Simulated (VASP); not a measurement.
# MgS in VASP: how settings move the PBE single point

Aim: see what changed inputs do to the PBE single point of MgS (zincblende), under -3.0 % strain along z alone. This is a trial cell built on a prototype, not taken from a measured structure, and it needn't be the compound's ground state.

Program: VASP 6.6.1. PAW datasets, plane waves. Computed, not measured; no magnetism was allowed, and the structure may never have been made.

### Step 1. The structure to begin with

The cell comes from an earlier relaxation with r2SCAN in another program, then strained, with the atoms relaxed again.

The symmetry is I-4m2 (No. 119, tetragonal); a = 4.003 Å, c = 5.492 Å in the conventional setting, 22.01 Å³ an atom. Near Mg stand 4 S at 2.43 Å; near S stand 4 Mg at 2.43 Å.

The structure in full:

```
CELL_PARAMETERS angstrom
0.00000 2.83088 2.74595
2.83088 0.00000 2.74595
2.83088 2.83088 0.00000
ATOMIC_POSITIONS crystal
Mg 0.00000 0.00000 0.00000
S 0.25000 0.25000 0.25000
```

### Step 2. Baseline

The input, INCAR:

```
ENCUT = 520.000000
SIGMA = 0.020000
EDIFF = 1.00e-07
GGA = PE
PREC = Accurate
IBRION = -1
ISIF = 2
ISMEAR = -1
NBANDS = 11
NELM = 120
NSW = 0
LASPH = .TRUE.
LCHARG = .FALSE.
LWAVE = .FALSE.
LREAL = .FALSE.
```

The input, KPOINTS:

```
KPOINTS created by Atomic Simulation Environment
0
Gamma
8 8 8
0 0 0
```

The input, POSCAR:

```
Mg S
 1.0000000000000000
     0.0000000000000000    2.8308768411999998    2.7459505360000001
     2.8308768411999998    0.0000000000000000    2.7459505360000001
     2.8308768411999998    2.8308768411999998    0.0000000000000000
 Mg  S
   1   1
Cartesian
  0.0000000000000000  0.0000000000000000  0.0000000000000000
  1.4154384205999999  1.4154384205999999  1.3729752680000000
```

A file KPOINTS_OPT adds named points for the levels; it doesn't enter the self-consistent loop.

Potentials: the recommended PBE PAW datasets, 8 valence electrons.

Started as:

```
$ mpirun -np 1 vasp_std
```

The closing lines of the self-consistent loop in OSZICAR:

```text
DAV:  11    -0.845308758660E+01   -0.43218E-05   -0.53535E-05  1565   0.300E-02    0.493E-02
DAV:  12    -0.845308898858E+01   -0.14020E-05   -0.59992E-06  1514   0.124E-02    0.609E-03
DAV:  13    -0.845308898426E+01    0.43257E-08   -0.24767E-07  1624   0.258E-03
   1 F= -.84530890E+01 E0= -.84530890E+01  d E =-.152897E-11
```

It took 27 s on 1 MPI rank of Intel Xeon Platinum 8488C, shared host; peak memory 0.2 GiB.

It gives: energy (σ→0) -8.4531 eV, pressure 2.83 GPa, gap on the mesh 3.56 eV.

### Step 3. Altered input 1

INCAR, as its differences from that of step 2:

```diff
@@ -2,3 +2,2 @@
 SIGMA = 0.020000
-EDIFF = 1.00e-07
 GGA = PE
@@ -15 +14,2 @@
 LREAL = .FALSE.
+EDIFF = 1e-05
```

The input, KPOINTS:

```
KPOINTS created by Atomic Simulation Environment
0
Monkhorst-Pack
8 8 8
0 0 0
```

POSCAR is that of step 2.

Started as:

```
$ mpirun -np 1 vasp_std
```

Standard output, without the iteration lines:

```text
POSCAR found type information on POSCAR MgS
 POSCAR found :  2 types and       2 ions
 LDA part: xc-table for (Slater+PW92), standard interpolation
 POSCAR, INCAR and KPOINTS ok, starting setup
 FFT: planning ... GRIDC
 FFT: planning ... GRID_SOFT
 FFT: planning ... GRID
 WAVECAR not read
 entering main loop
```

OSZICAR:

```text
N       E                     dE             d eps       ncg     rms          rms(c)
DAV:   1     0.238560843724E+02    0.23856E+02   -0.34491E+03  3280   0.577E+02
DAV:   2    -0.717179309931E+01   -0.31028E+02   -0.29745E+02  3846   0.998E+01
DAV:   3    -0.895177856246E+01   -0.17800E+01   -0.17775E+01  3945   0.259E+01
DAV:   4    -0.896597836874E+01   -0.14200E-01   -0.14198E-01  3820   0.277E+00
DAV:   5    -0.896615031124E+01   -0.17194E-03   -0.17194E-03  4030   0.300E-01    0.412E+00
DAV:   6    -0.848219528856E+01    0.48396E+00   -0.11853E+00  3525   0.409E+00    0.319E+00
DAV:   7    -0.844634032987E+01    0.35855E-01   -0.27408E-01  3844   0.215E+00    0.249E+00
DAV:   8    -0.845375605451E+01   -0.74157E-02   -0.22760E-02  3546   0.913E-01    0.141E+00
DAV:   9    -0.845291531090E+01    0.84074E-03   -0.24083E-03  3552   0.245E-01    0.428E-01
DAV:  10    -0.845310763433E+01   -0.19232E-03   -0.61078E-04  3591   0.117E-01    0.880E-02
DAV:  11    -0.845311288491E+01   -0.52506E-05   -0.53893E-05  3840   0.303E-02
   1 F= -.84531129E+01 E0= -.84531129E+01  d E =-.338806E-10
```

OUTCAR, selected sections:

```text
k-points           NKPTS =    144   k-points in BZ     NKDIM =    144   number of bands    NBANDS=     11

   NELECT =       8.0000    total number of electrons

   dimension x,y,z NGX =    30 NGY =   30 NGZ =   30
   dimension x,y,z NGXF=    60 NGYF=   60 NGZF=   60

  energy-cutoff  :      520.00
  volume of cell :       44.01
      direct lattice vectors                 reciprocal lattice vectors
     0.000000000  2.830876841  2.745950536    -0.176623721  0.176623721  0.182086310
     2.830876841  0.000000000  2.745950536     0.176623721 -0.176623721  0.182086310
     2.830876841  2.830876841  0.000000000     0.176623721  0.176623721 -0.182086310

 k-points in reciprocal lattice and weights: KPOINTS created by Atomic Simulation Env
   0.06250000  0.06250000  0.06250000       0.004
   0.18750000  0.06250000  0.06250000       0.008
   0.31250000  0.06250000  0.06250000       0.008
   0.43750000  0.06250000  0.06250000       0.008
  -0.43750000  0.06250000  0.06250000       0.008
  -0.31250000  0.06250000  0.06250000       0.008
  -0.18750000  0.06250000  0.06250000       0.008
  -0.06250000  0.06250000  0.06250000       0.008
[... 136 more k-points ...]

 E-fermi :   1.6529

 k-point     1 :       0.0625    0.0625    0.0625
  band No.  band energies     occupation
      1     -10.0881      2.00000
      2       1.0509      2.00000
      3       1.2169      2.00000
      4       1.2761      2.00000
      5       5.0648      0.00000
      6       9.2280      0.00000
      7       9.3310      0.00000
      8       9.3570      0.00000
      9      11.7513      0.00000
     10      12.2141      0.00000
     11      14.9699      0.00000

 k-point     2 :       0.1875    0.0625    0.0625
  band No.  band energies     occupation
      1      -9.9664      2.00000
      2       0.3047      2.00000
      3       1.0326      2.00000
      4       1.2443      2.00000
      5       5.8363      0.00000
      6       8.9585      0.00000
      7       9.5193      0.00000
      8       9.6220      0.00000
      9      11.2265      0.00000
     10      11.9367      0.00000
     11      14.6061      0.00000

 k-point     3 :       0.3125    0.0625    0.0625
  band No.  band energies     occupation
      1      -9.7128      2.00000
      2      -0.8385      2.00000
      3       0.8524      2.00000
      4       1.1400      2.00000
      5       6.5811      0.00000
      6       9.0805      0.00000
      7       9.3215      0.00000
      8       9.6106      0.00000
      9      11.4193      0.00000
     10      12.5467      0.00000
     11      13.8496      0.00000

 k-point     4 :       0.4375    0.0625    0.0625
  band No.  band energies     occupation
      1      -9.4581      2.00000
      2      -1.6922      2.00000
      3       0.7457      2.00000
      4       1.0180      2.00000
      5       6.6592      0.00000
      6       8.7554      0.00000
      7       9.2413      0.00000
      8       9.9267      0.00000
      9      12.8331      0.00000
     10      13.6756      0.00000
     11      14.4250      0.00000

[... the tables of k-points 5 to 144 left out ...]

  Total        0.7223905      0.7223905      0.8581903      0.0000000      0.0000000      0.0000000
  in kB       26.2977119     26.2977119     31.2413301      0.0000000      0.0000000      0.0000000
  external PRESSURE =      27.9455846 kB  Pullay stress =       0.0000000 kB

 POSITION                                       TOTAL-FORCE (eV/Angst)
 -----------------------------------------------------------------------------------
      0.00000      0.00000      0.00000         0.000000      0.000000      0.000000
      1.41544      1.41544      1.37298        -0.000000     -0.000000     -0.000000
 -----------------------------------------------------------------------------------
    total drift:                               -0.000000     -0.000000     -0.000000

  FREE ENERGIE OF THE ION-ELECTRON SYSTEM (eV)
  ---------------------------------------------------
  free  energy   TOTEN  =        -8.4531128849 eV

  energy  without entropy=       -8.4531128849  energy(sigma->0) =       -8.45311288
```

It took 56 s on 1 MPI rank of Intel Xeon Platinum 8488C, shared host; peak memory 0.22 GiB.

Changed: EDIFF = 1e-05, shifted mesh. VASP runs to the end. Against the reference the energy moves by less than 0.1 meV/atom; the gap on the mesh goes from 3.56 to 3.79 eV.

### Step 4. Altered input 2

INCAR, as its differences from that of step 2:

```diff
@@ -15 +15,2 @@
 LREAL = .FALSE.
+NELECT = 7.5
```

KPOINTS is that of step 2.

POSCAR is that of step 2.

Started as:

```
$ mpirun -np 1 vasp_std
```

Printed to the terminal (iteration lines stand in OSZICAR):

```text
POSCAR found type information on POSCAR MgS
 POSCAR found :  2 types and       2 ions
 LDA part: xc-table for (Slater+PW92), standard interpolation
 POSCAR, INCAR and KPOINTS ok, starting setup
 FFT: planning ... GRIDC
 FFT: planning ... GRID_SOFT
 FFT: planning ... GRID
 WAVECAR not read
 entering main loop
 the old and the new charge density differ
    0.337E+00
```

OSZICAR:

```text
N       E                     dE             d eps       ncg     rms          rms(c)
DAV:   1     0.211026090101E+02    0.21103E+02   -0.28159E+03  1322   0.477E+02
DAV:   2    -0.721259480440E+01   -0.28315E+02   -0.27642E+02  1578   0.927E+01
DAV:   3    -0.888801258663E+01   -0.16754E+01   -0.16643E+01  1581   0.241E+01
DAV:   4    -0.890227358542E+01   -0.14261E-01   -0.14259E-01  1590   0.268E+00
DAV:   5    -0.890244096167E+01   -0.16738E-03   -0.16737E-03  1641   0.287E-01    0.337E+00
DAV:   6    -0.893860665597E+01   -0.36166E-01   -0.15740E-01  1433   0.172E+00    0.243E+00
DAV:   7    -0.892094302252E+01    0.17664E-01   -0.31748E-01  1442   0.218E+00    0.110E+00
DAV:   8    -0.892911233784E+01   -0.81693E-02   -0.14598E-01  1424   0.139E+00    0.441E-01
DAV:   9    -0.891851286879E+01    0.10599E-01   -0.42675E-02  1379   0.822E-01    0.179E-01
DAV:  10    -0.891861860915E+01   -0.10574E-03   -0.11310E-03  1589   0.197E-01    0.120E-01
DAV:  11    -0.891871405462E+01   -0.95445E-04   -0.83932E-05  1518   0.383E-02    0.189E-01
DAV:  12    -0.891897913173E+01   -0.26508E-03   -0.34755E-04  1526   0.750E-02    0.360E-01
DAV:  13    -0.891990443687E+01   -0.92531E-03   -0.28845E-03  1412   0.237E-01    0.976E-01
DAV:  14    -0.891907777841E+01    0.82666E-03   -0.13760E-03  1385   0.150E-01    0.571E-01
DAV:  15    -0.891884556255E+01    0.23222E-03   -0.45401E-04  1546   0.947E-02    0.327E-01
DAV:  16    -0.891874141319E+01    0.10415E-03   -0.25835E-04  1593   0.654E-02    0.152E-01
DAV:  17    -0.891872203936E+01    0.19374E-04   -0.67644E-05  1591   0.348E-02    0.563E-02
DAV:  18    -0.891871992735E+01    0.21120E-05   -0.25361E-05  1605   0.208E-02    0.395E-03
DAV:  19    -0.891872036038E+01   -0.43303E-06   -0.98830E-07  1613   0.508E-03    0.105E-02
DAV:  20    -0.891872028966E+01    0.70720E-07   -0.20968E-08   844   0.833E-04
   1 F= -.89187203E+01 E0= -.89164465E+01  d E =-.454761E-02
```

OUTCAR, selected sections:

```text
k-points           NKPTS =     59   k-points in BZ     NKDIM =     59   number of bands    NBANDS=     11

   NELECT =       7.5000    total number of electrons

   dimension x,y,z NGX =    30 NGY =   30 NGZ =   30
   dimension x,y,z NGXF=    60 NGYF=   60 NGZF=   60

  energy-cutoff  :      520.00
  volume of cell :       44.01
      direct lattice vectors                 reciprocal lattice vectors
     0.000000000  2.830876841  2.745950536    -0.176623721  0.176623721  0.182086310
     2.830876841  0.000000000  2.745950536     0.176623721 -0.176623721  0.182086310
     2.830876841  2.830876841  0.000000000     0.176623721  0.176623721 -0.182086310

 k-points in reciprocal lattice and weights: KPOINTS created by Atomic Simulation Env
   0.00000000  0.00000000  0.00000000       0.002
   0.12500000 -0.00000000  0.00000000       0.016
   0.25000000 -0.00000000  0.00000000       0.016
   0.37500000 -0.00000000  0.00000000       0.016
   0.50000000 -0.00000000  0.00000000       0.008
   0.12500000  0.12500000  0.00000000       0.004
   0.25000000  0.12500000  0.00000000       0.016
   0.37500000  0.12500000  0.00000000       0.016
[... 51 more k-points ...]

 E-fermi :   0.6568

 k-point     1 :       0.0000    0.0000    0.0000
  band No.  band energies     occupation
      1     -10.4265      2.00000
      2       0.9322      0.00000
      3       0.9322      0.00000
      4       0.9736      0.00000
      5       5.0871      0.00000
      6       9.4025      0.00000
      7       9.4025      0.00000
      8       9.4704      0.00000
      9      11.9753      0.00000
     10      12.4538      0.00000
     11      15.5190      0.00000

 k-point     2 :       0.1250   -0.0000    0.0000
  band No.  band energies     occupation
      1     -10.3416      2.00000
      2       0.3348      2.00000
      3       0.8740      0.00004
      4       0.9176      0.00000
      5       5.6989      0.00000
      6       9.2396      0.00000
      7       9.5689      0.00000
      8       9.6386      0.00000
      9      11.6218      0.00000
     10      11.9969      0.00000
     11      14.9772      0.00000

 k-point     3 :       0.2500   -0.0000    0.0000
  band No.  band energies     occupation
      1     -10.1226      2.00000
      2      -0.7744      2.00000
      3       0.7421      0.02778
      4       0.8208      0.00055
      5       6.5389      0.00000
      6       9.2747      0.00000
      7       9.5403      0.00000
      8       9.7786      0.00000
      9      11.8414      0.00000
     10      11.9299      0.00000
     11      14.1128      0.00000

 k-point     4 :       0.3750   -0.0000    0.0000
  band No.  band energies     occupation
      1      -9.8793      2.00000
      2      -1.6698      2.00000
      3       0.6204      1.72124
      4       0.7315      0.04674
      5       6.7029      0.00000
      6       9.1644      0.00000
      7       9.4529      0.00000
      8       9.9505      0.00000
      9      13.0908      0.00000
     10      13.2302      0.00000
     11      14.0602      0.00000

[... the tables of k-points 5 to 59 left out ...]

  Total       -2.2928468     -2.2928468     -2.5393327      0.0000000      0.0000000      0.0000000
  in kB      -83.4681849    -83.4681849    -92.4411910      0.0000000      0.0000000      0.0000000
  external PRESSURE =     -86.4591870 kB  Pullay stress =       0.0000000 kB

 POSITION                                       TOTAL-FORCE (eV/Angst)
 -----------------------------------------------------------------------------------
      0.00000      0.00000      0.00000        -0.000000     -0.000000     -0.000000
      1.41544      1.41544      1.37298         0.000000      0.000000      0.000000
 -----------------------------------------------------------------------------------
    total drift:                               -0.000000     -0.000000     -0.000000

  FREE ENERGIE OF THE ION-ELECTRON SYSTEM (eV)
  ---------------------------------------------------
  free  energy   TOTEN  =        -8.9187202897 eV

  energy  without entropy=       -8.9141726775  energy(sigma->0) =       -8.91644648
```

Wall time 33 s (1 MPI rank of Intel Xeon Platinum 8488C, shared host); peak memory 0.18 GiB.

Changed: NELECT = 7.5. The run ends normally. Its total energy is on another scale than the reference's; the pressure goes from 2.8 to -8.6 GPa. The pressure of a charged cell depends on the background and is no physical response. The cell is charged, with a uniform background to balance it.

### Step 5. Altered input 3

INCAR, as its differences from that of step 2:

```diff
@@ -3,4 +3,2 @@
 EDIFF = 1.00e-07
-GGA = PE
-PREC = Accurate
 IBRION = -1
@@ -15 +13,4 @@
 LREAL = .FALSE.
+GGA = RP
+PREC = Single
+ISYM = 0
```

The input, KPOINTS:

```
KPOINTS created by Atomic Simulation Environment
0
Gamma
4 4 4
0 0 0
```

POSCAR is that of step 2.

Started as:

```
$ mpirun -np 1 vasp_std
```

Standard output, without the iteration lines:

```text
POSCAR found type information on POSCAR MgS
 POSCAR found :  2 types and       2 ions
 -----------------------------------------------------------------------------
|                                                                             |
|                                                                             |
|     You enforced a specific xc type in the INCAR file but a different       |
|     I HOPE YOU KNOW WHAT YOU ARE DOING!                                     |
|                                                                             |
 -----------------------------------------------------------------------------

 LDA part: xc-table for (Slater+PW92), standard interpolation
 POSCAR, INCAR and KPOINTS ok, starting setup
 FFT: planning ... GRIDC
 FFT: planning ... GRID_SOFT
 FFT: planning ... GRID
 WAVECAR not read
 entering main loop
```

OSZICAR:

```text
N       E                     dE             d eps       ncg     rms          rms(c)
DAV:   1     0.262116676359E+02    0.26212E+02   -0.34969E+03   792   0.585E+02
DAV:   2    -0.652326629118E+01   -0.32735E+02   -0.31782E+02   995   0.103E+02
DAV:   3    -0.843026260922E+01   -0.19070E+01   -0.19038E+01   968   0.267E+01
DAV:   4    -0.844554964929E+01   -0.15287E-01   -0.15285E-01   984   0.289E+00
DAV:   5    -0.844573440960E+01   -0.18476E-03   -0.18476E-03   956   0.312E-01    0.477E+00
DAV:   6    -0.796952733521E+01    0.47621E+00   -0.11202E+00   843   0.408E+00    0.381E+00
DAV:   7    -0.794167774774E+01    0.27850E-01   -0.30747E-01   936   0.236E+00    0.285E+00
DAV:   8    -0.795765828638E+01   -0.15981E-01   -0.44986E-02   867   0.124E+00    0.166E+00
DAV:   9    -0.795676633609E+01    0.89195E-03   -0.33306E-03   903   0.284E-01    0.484E-01
DAV:  10    -0.795724020067E+01   -0.47386E-03   -0.98291E-04   912   0.155E-01    0.146E-01
DAV:  11    -0.795732062467E+01   -0.80424E-04   -0.20425E-04   933   0.658E-02    0.884E-02
DAV:  12    -0.795732788801E+01   -0.72633E-05   -0.31649E-05   906   0.278E-02    0.140E-02
DAV:  13    -0.795732816188E+01   -0.27387E-06   -0.12693E-06  1023   0.635E-03    0.196E-03
DAV:  14    -0.795732821082E+01   -0.48936E-07   -0.11248E-07   918   0.197E-03
   1 F= -.79573282E+01 E0= -.79573282E+01  d E =-.389571E-12
```

Parts of OUTCAR:

```text
k-points           NKPTS =     36   k-points in BZ     NKDIM =     36   number of bands    NBANDS=     11

   NELECT =       8.0000    total number of electrons

   dimension x,y,z NGX =    30 NGY =   30 NGZ =   30
   dimension x,y,z NGXF=    30 NGYF=   30 NGZF=   30

  energy-cutoff  :      520.00
  volume of cell :       44.01
      direct lattice vectors                 reciprocal lattice vectors
     0.000000000  2.830876841  2.745950536    -0.176623721  0.176623721  0.182086310
     2.830876841  0.000000000  2.745950536     0.176623721 -0.176623721  0.182086310
     2.830876841  2.830876841  0.000000000     0.176623721  0.176623721 -0.182086310

 k-points in reciprocal lattice and weights: KPOINTS created by Atomic Simulation Env
   0.00000000  0.00000000  0.00000000       0.016
   0.25000000 -0.00000000  0.00000000       0.031
  -0.00000000 -0.00000000 -0.25000000       0.031
  -0.00000000  0.25000000  0.00000000       0.031
   0.25000000  0.25000000  0.25000000       0.031
   0.50000000 -0.00000000  0.00000000       0.016
   0.00000000  0.00000000  0.50000000       0.016
  -0.00000000  0.50000000  0.00000000       0.016
[... 28 more k-points ...]

 E-fermi :   1.9121

 k-point     1 :       0.0000    0.0000    0.0000
  band No.  band energies     occupation
      1      -9.9767      2.00000
      2       1.3469      2.00000
      3       1.3469      2.00000
      4       1.4223      2.00000
      5       5.1886      0.00000
      6       9.4730      0.00000
      7       9.4731      0.00000
      8       9.5076      0.00000
      9      12.0271      0.00000
     10      12.5190      0.00000
     11      15.4080      0.00000

 k-point     2 :       0.2500   -0.0000    0.0000
  band No.  band energies     occupation
      1      -9.6470      2.00000
      2      -0.4889      2.00000
      3       1.1434      2.00000
      4       1.2469      2.00000
      5       6.6617      0.00000
      6       9.3958      0.00000
      7       9.5776      0.00000
      8       9.8244      0.00000
      9      11.8889      0.00000
     10      11.9647      0.00000
     11      14.0199      0.00000

 k-point     3 :      -0.0000   -0.0000   -0.2500
  band No.  band energies     occupation
      1      -9.6470      2.00000
      2      -0.4889      2.00000
      3       1.1434      2.00000
      4       1.2469      2.00000
      5       6.6617      0.00000
      6       9.3958      0.00000
      7       9.5776      0.00000
      8       9.8244      0.00000
      9      11.8889      0.00000
     10      11.9647      0.00000
     11      14.0199      0.00000

 k-point     4 :      -0.0000    0.2500    0.0000
  band No.  band energies     occupation
      1      -9.6470      2.00000
      2      -0.4889      2.00000
      3       1.1434      2.00000
      4       1.2469      2.00000
      5       6.6617      0.00000
      6       9.3958      0.00000
      7       9.5776      0.00000
      8       9.8244      0.00000
      9      11.8889      0.00000
     10      11.9647      0.00000
     11      14.0199      0.00000

[... the tables of k-points 5 to 36 left out ...]

  Total        1.2331998      1.2331999      1.3683477     -0.0000392     -0.0000637     -0.0000675
  in kB       44.8930781     44.8930803     49.8129656     -0.0014279     -0.0023183     -0.0024571
  external PRESSURE =      46.5330413 kB  Pullay stress =       0.0000000 kB

 POSITION                                       TOTAL-FORCE (eV/Angst)
 -----------------------------------------------------------------------------------
      0.00000      0.00000      0.00000         0.000053      0.000052      0.000073
      1.41544      1.41544      1.37298        -0.000053     -0.000052     -0.000073
 -----------------------------------------------------------------------------------
    total drift:                               -0.000103     -0.000100     -0.000063

  FREE ENERGIE OF THE ION-ELECTRON SYSTEM (eV)
  ---------------------------------------------------
  free  energy   TOTEN  =        -7.9573282108 eV

  energy  without entropy=       -7.9573282108  energy(sigma->0) =       -7.95732821
```

Wall time 16 s (1 MPI rank of Intel Xeon Platinum 8488C, shared host); peak memory 0.13 GiB.

Changed: GGA = RP, PREC = Single, ISYM = 0, mesh 4×4×4. VASP runs to the end. Its total energy is on another scale than the reference's; the pressure goes from 2.8 to 4.7 GPa, the gap on the mesh goes from 3.56 to 3.77 eV. The functional is now RPBE, on datasets made with PBE. These settings are too coarse to quote the result as the crystal's.

(Part 1 of 2 ends here.)
